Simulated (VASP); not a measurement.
# TaHSeS in VASP: further runs

Runs on TaHSeS. Level: PBE+D3(BJ). Tasks: single point, relaxation of the atoms.

Program: VASP 6.6.1. These are calculated values, not measurements. Logs are shortened: lines on timing, memory, paths and dates and some standing lists are left out, and cuts for length are marked.

### Step 1. The cell of the first run

The cell holds a slab with vacuum, 4 atoms: a = 3.375 Å, b = 3.375 Å, c = 18.741 Å, α = 90.00°, β = 90.00°, γ = 120.00°.

The cell was built by a generator and needn't be a form met in nature.

### Step 2. Single point, PBE+D3(BJ), collinear spin, typed start (H over (2/6, 4/6) of the surface cell, its height relaxed)

INCAR reads:

```
SYSTEM = TaHSeS
PREC = Accurate
ENCUT = 520
EDIFF = 1E-7
ISMEAR = 0
SIGMA = 0.1
LREAL = .False.
LASPH = .True.
NELM = 150
ALGO = Fast
ISIF = 2
LWAVE = .False.
LCHARG = .True.
ISPIN = 2
MAGMOM = 0 0 0 1
LORBIT = 11
LMAXMIX = 4
LDIPOL = .True.
IDIPOL = 3
DIPOL = 0.5 0.5 0.301
GGA = PE
IVDW = 12
LELF = .True.
LVHAR = .True.
LVACPOTAV = .True.
NBANDS = 24
```

KPOINTS reads:

```
Automatic mesh
0
Gamma
  9 9 1
  0 0 0
```

POSCAR reads:

```
TaHSeS
1.0
    3.3748481083      0.0000000000      0.0000000000
   -1.6874240542      2.9227041957      0.0000000000
    0.0000000000      0.0000000000     18.7410736773
Ta S Se H
1 1 1 1
Direct
    0.0000000000      0.0000000000      0.3056522398
    0.3333333333      0.6666666667      0.3863745377
    0.3333333333      0.6666666667      0.2134349434
    0.6666666667      1.3333333333      0.3004025816
```

Potentials or basis: VASP PAW PBE potentials, release 64 (Ta_pv, S, Se, H).

Command:

```sh
$ cat potpaw_PBE.64/Ta_pv/POTCAR potpaw_PBE.64/S/POTCAR potpaw_PBE.64/Se/POTCAR potpaw_PBE.64/H/POTCAR > POTCAR
$ mpirun -np 1 vasp_std > vasp.out
```

OUTCAR:

```text
SYSTEM = TaHSeS
   PREC = Accurate
   ENCUT = 520
   EDIFF = 1E-7
   ISMEAR = 0
   LREAL = .False.
   LASPH = .True.
   NELM = 150
   ISIF = 2
   ISPIN = 2
   LORBIT = 11
   GGA = PE
   IVDW = 12
 IVDW          = 12

 ion  position               nearest neighbor table
   1  0.000  0.000  0.306-   4 1.95   4 1.95   4 1.95   2 2.47   2 2.47   2 2.47   3 2.60   3 2.60
                             3 2.60
   2  0.333  0.667  0.386-   1 2.47   1 2.47   1 2.47
   3  0.333  0.667  0.213-   1 2.60   1 2.60   1 2.60
   4  0.667  0.333  0.300-   1 1.95   1 1.95   1 1.95

  LATTYP: Found a hexagonal cell.
 ALAT       =     3.3748481083
 C/A-ratio  =     5.5531606389

  Lattice vectors:

 A1 = (   3.3748481083,   0.0000000000,   0.0000000000)
 A2 = (  -1.6874240542,   2.9227041957,   0.0000000000)
 A3 = (   0.0000000000,   0.0000000000,  18.7410736773)

Analysis of symmetry for initial positions (statically):
=====================================================================
 Subroutine PRICEL returns:
 Original cell was already a primitive cell.

 Routine SETGRP: Setting up the symmetry group for a
 hexagonal supercell.

 Subroutine GETGRP returns: Found  6 space group operations
 (whereof  6 operations were pure point group operations)
 out of a pool of 24 trial point group operations.

The static configuration has the point symmetry C_3v.

Analysis of symmetry for dynamics (positions and initial velocities):
=====================================================================
 Subroutine PRICEL returns:
 Original cell was already a primitive cell.

 Routine SETGRP: Setting up the symmetry group for a
 hexagonal supercell.

 Subroutine GETGRP returns: Found  6 space group operations
 (whereof  6 operations were pure point group operations)
 out of a pool of 24 trial point group operations.

The dynamic configuration has the point symmetry C_3v.

Analysis of structural, dynamic, and magnetic symmetry:
=====================================================================
 Subroutine PRICEL returns:
 Original cell was already a primitive cell.

 Routine SETGRP: Setting up the symmetry group for a
 hexagonal supercell.

 Subroutine GETGRP returns: Found  6 space group operations
 (whereof  6 operations were pure point group operations)
 out of a pool of 24 trial point group operations.

The overall configuration has the point symmetry C_3v.

[... 121 lines left out ...]
 RMM-DIIS sequential band-by-band and
 Gauss-broadening in eV      SIGMA  =   0.10
  energy-cutoff  :      520.00
  volume of cell :      184.86
 maximum number of plane-waves:      5001
 NGX is ok and might be reduce to    28
   NGX = 13   NGY = 13   NGZ = 69

 dipolmoment           0.000000      0.000000     -0.000013 electrons x Angstroem

 number of electron      24.0000000 magnetization       0.0000894

 number of electron      24.0000000 magnetization      -0.0000025

 dipolmoment           0.000000      0.000000      0.025603 electrons x Angstroem

 Free energy of the ion-electron system (eV)
  ---------------------------------------------------
  ext. energy  EPLUGINS =         0.00000000
  ---------------------------------------------------
  free energy    TOTEN  =       -25.94584810 eV

  energy without entropy =      -25.94584810  energy(sigma->0) =      -25.94584810

 E-fermi :  -2.1540     XC(G=0):  -4.0641

 val. band max:       -2.7379117542   @ k =   0.1111  -0.0000   0.0000
 cond. band min:      -0.5544314569   @ k =   0.3333   0.3333   0.0000
 fundamental gap:      2.1834802973
 Fermi energy:        -2.1539539373

 spin component 1

 k-point     1 :       0.0000    0.0000    0.0000
  band No.  band energies     occupation
      1     -36.9361      1.00000
      2     -36.8995      1.00000
      3     -36.8995      1.00000
      4     -16.7553      1.00000
      5     -15.0112      1.00000
      6      -9.5952      1.00000
[... 313 lines left out ...]
     23       8.3275      0.00000
     24       8.4364      0.00000
 Fermi energy:        -2.1539539373

 spin component 2

 k-point     1 :       0.0000    0.0000    0.0000
  band No.  band energies     occupation
      1     -36.9361      1.00000
      2     -36.8995      1.00000
      3     -36.8995      1.00000
      4     -16.7553      1.00000
      5     -15.0112      1.00000
      6      -9.5952      1.00000
[... 313 lines left out ...]
     23       8.3259      0.00000
     24       8.4351      0.00000

------------------------ aborting loop because EDIFF is reached ----------------------------------------

 Edisp (eV)   -1.04646

 E8    (eV) :    -0.4704

  FORCE on cell =-STRESS in cart. coord.  units (eV):
  Direction    XX          YY          ZZ          XY          YZ          ZX
  --------------------------------------------------------------------------------------
  -------------------------------------------------------------------------------------
  Total       1.01095     1.01095     4.08459    -0.00000     0.00000     0.00000
  in kB       8.76203     8.76203    35.40182    -0.00000     0.00000     0.00000
  external pressure =       17.64 kB  Pullay stress =        0.00 kB

 VOLUME and BASIS-vectors are now :
 -----------------------------------------------------------------------------
  energy-cutoff  :      520.00
  volume of cell :      184.86
      direct lattice vectors                 reciprocal lattice vectors
     3.374848108  0.000000000  0.000000000     0.296309632  0.171074446  0.000000000
    -1.687424054  2.922704196  0.000000000     0.000000000  0.342148891  0.000000000
     0.000000000  0.000000000 18.741073677     0.000000000  0.000000000  0.053358736

 POSITION                                       TOTAL-FORCE (eV/Angst)
 -----------------------------------------------------------------------------------
      0.00000      0.00000      5.72825        -0.000000      0.000000     -0.247373
     -0.00000      1.94847      7.24107        -0.000000      0.000000      1.399074
     -0.00000      1.94847      4.00000         0.000000      0.000000     -1.160496
      1.68742      0.97423      5.62987        -0.000000     -0.000000      0.008796
 -----------------------------------------------------------------------------------
    total drift:                                0.000000     -0.000000     -0.000072

  FREE ENERGIE OF THE ION-ELECTRON SYSTEM (eV)
  ---------------------------------------------------
  free  energy   TOTEN  =       -26.9923111647 eV

  energy  without entropy=      -26.9923111647  energy(sigma->0) =      -26.99231116

 vacuum level on the upper side and lower side of the slab         3.704         3.234

 total charge

# of ion       s       p       d       tot
------------------------------------------
    1        0.299   6.221   2.375   8.894
    2        1.350   2.410   0.000   3.760
    3        1.476   2.378   0.050   3.904
    4        0.572   0.020   0.000   0.591
--------------------------------------------------
tot          3.697  11.028   2.425  17.150

 magnetization (x)

# of ion       s       p       d       tot
------------------------------------------
    1       -0.000   0.000   0.000  -0.000
    2       -0.000  -0.000   0.000  -0.000
    3       -0.000  -0.000   0.000  -0.000
    4        0.000   0.000   0.000   0.000
--------------------------------------------------
tot         -0.000  -0.000   0.000  -0.000
```

OSZICAR:

```text
N       E                     dE             d eps       ncg     rms          rms(c)
DAV:   1     0.131647238421E+03    0.13165E+03   -0.10628E+04  1344   0.762E+02
DAV:   2    -0.139040826594E+02   -0.14555E+03   -0.14062E+03  1480   0.180E+02
DAV:   3    -0.255792799441E+02   -0.11675E+02   -0.11581E+02  1536   0.471E+01
[... 18 lines left out ...]
RMM:  22    -0.259458347093E+02   -0.13503E-04   -0.89571E-07  1387   0.236E-03    0.511E-04
RMM:  23    -0.259458450642E+02   -0.10355E-04   -0.78443E-07  1408   0.195E-03    0.212E-04
RMM:  24    -0.259458462685E+02   -0.12043E-05   -0.15920E-07  1222   0.873E-04    0.181E-04
RMM:  25    -0.259458472978E+02   -0.10294E-05   -0.53201E-08  1137   0.616E-04    0.107E-04
RMM:  26    -0.259458480067E+02   -0.70882E-06   -0.25722E-08  1102   0.442E-04    0.458E-05
RMM:  27    -0.259458481021E+02   -0.95478E-07   -0.65836E-09   940   0.294E-04
   1 F= -.26992311E+02 E0= -.26992311E+02  d E =-.647632E-17  mag=     0.0000
```

It took 3.1 min on 1 thread of Intel Xeon 6975P-C (Granite Rapids), shared host; peak memory 0.47 GiB.

What came out:

```
Free energy                                           : -26.9923 eV
Largest force                                         : 1.399 eV/Å
Band gap on the k mesh                                : 2.18 eV, indirect (least direct gap 2.62 eV)
Net moment                                            : 0.00 μB per cell
Valence electrons inside the program's atomic spheres : Ta 8.89; S 3.76; Se 3.90; H 0.59
Dispersion energy per atom                            : -0.262 eV
Ionisation potential of the upper face                : 6.44 eV
```

Forces on the atoms (eV/Å):
```
Ta   0.000  0.000 -0.247
S    0.000  0.000  1.399
Se   0.000  0.000 -1.160
H    0.000  0.000  0.009
```

Caveat: spin-orbit coupling is left out, which moves the levels of the heavy elements.

### Step 3. Relaxation of the atoms, PBE+D3(BJ), collinear spin, typed start (H over (2/6, 4/6) of the surface cell, its height relaxed)

INCAR reads:

```
SYSTEM = TaHSeS
PREC = Accurate ; ENCUT = 520
EDIFF = 1E-6 ; ISMEAR = 0
SIGMA = 0.1 ; LREAL = .FALSE.
LASPH = .TRUE. ; NELM = 150
ALGO = Fast ; ISIF = 2
LWAVE = .FALSE. ; LCHARG = .FALSE.
ISPIN = 2 ; MAGMOM = 0 0 0 1
LORBIT = 11 ; LMAXMIX = 4
LDIPOL = .TRUE. ; IDIPOL = 3
DIPOL = 0.5 0.5 0.311 ; GGA = PE
IVDW = 12 ; IBRION = 2
NSW = 36 ; EDIFFG = -0.025
```

KPOINTS reads:

```
regular mesh
0
G
  9 9 1
  0 0 0
```

POSCAR reads:

```
TaHSeS
1.0
    3.3748481083      0.0000000000      0.0000000000
   -1.6874240542      2.9227041957      0.0000000000
    0.0000000000      0.0000000000     18.7410736773
Ta S Se H
1 1 1 1
Selective dynamics
Direct
    0.0000000000      0.0000000000      0.3056522398  F F F
    0.3333333333      0.6666666667      0.3863745377  F F F
    0.3333333333      0.6666666667      0.2134349434  F F F
    0.6666666667      1.3333333333      0.3388094920  F F T
```

Potentials or basis: VASP PAW PBE potentials, release 64 (Ta_pv, S, Se, H).

Command:

```sh
$ cat potpaw_PBE.64/Ta_pv/POTCAR potpaw_PBE.64/S/POTCAR potpaw_PBE.64/Se/POTCAR potpaw_PBE.64/H/POTCAR > POTCAR
$ mpirun -np 1 vasp_std > vasp.out
```

Run time: 3.9 min. Hardware: 1 thread of Intel Xeon 6975P-C (Granite Rapids), shared host; peak memory 0.48 GiB.

It converged, with:

| Property | Result |
| --- | --- |
| Free energy | -26.9923 eV |
| Energy gained by relaxing | 142.7 meV/atom |
| Ionic steps | 5 |
| Band gap on the k mesh | 2.18 eV, indirect (least direct gap 2.62 eV) |
| Net moment | 0.00 μB per cell |
| Valence electrons inside the program's atomic spheres | Ta 8.89; S 3.76; Se 3.90; H 0.59 |
| Dispersion energy per atom | -0.262 eV |

Step by step:
```tsv
step	energy change (eV)	largest force (eV/Å)	pressure (GPa)
1	0.0000	2.2978	1.48
2	-0.1150	2.2207	1.55
3	-0.3841	1.9446	1.71
4	-0.5681	1.3436	1.75
5	-0.5706	1.4054	1.77
```

Final structure:
```xyz
4
Lattice="3.3748 0.0000 0.0000 -1.6874 2.9227 0.0000 0.0000 0.0000 18.7411" Properties=species:S:1:pos:R:3 pbc="T T T"
Ta    0.0000    0.0000    5.7283
S     0.0000    1.9485    7.2411
Se    0.0000    1.9485    4.0000
H     1.6874    0.9742    5.6345
```

Levels at points of the mesh, in eV from the valence-band top:
Spin up:
```
           k point  band 8  band 9  band 10  band 11  band 12  band 13  band 14  band 15  band 16  band 17
(0.00, 0.00, 0.00)   -2.29   -1.29    -0.51    -0.51    -0.38     2.24     3.58     3.58     3.62     3.62
```
Spin down:
```tsv
k point	band 8	band 9	band 10	band 11	band 12	band 13	band 14	band 15	band 16	band 17
(0.00, 0.00, 0.00)	-2.29	-1.29	-0.51	-0.51	-0.38	2.24	3.58	3.58	3.62	3.62
```

Caveat: spin-orbit coupling is left out, which moves the levels of the heavy elements.
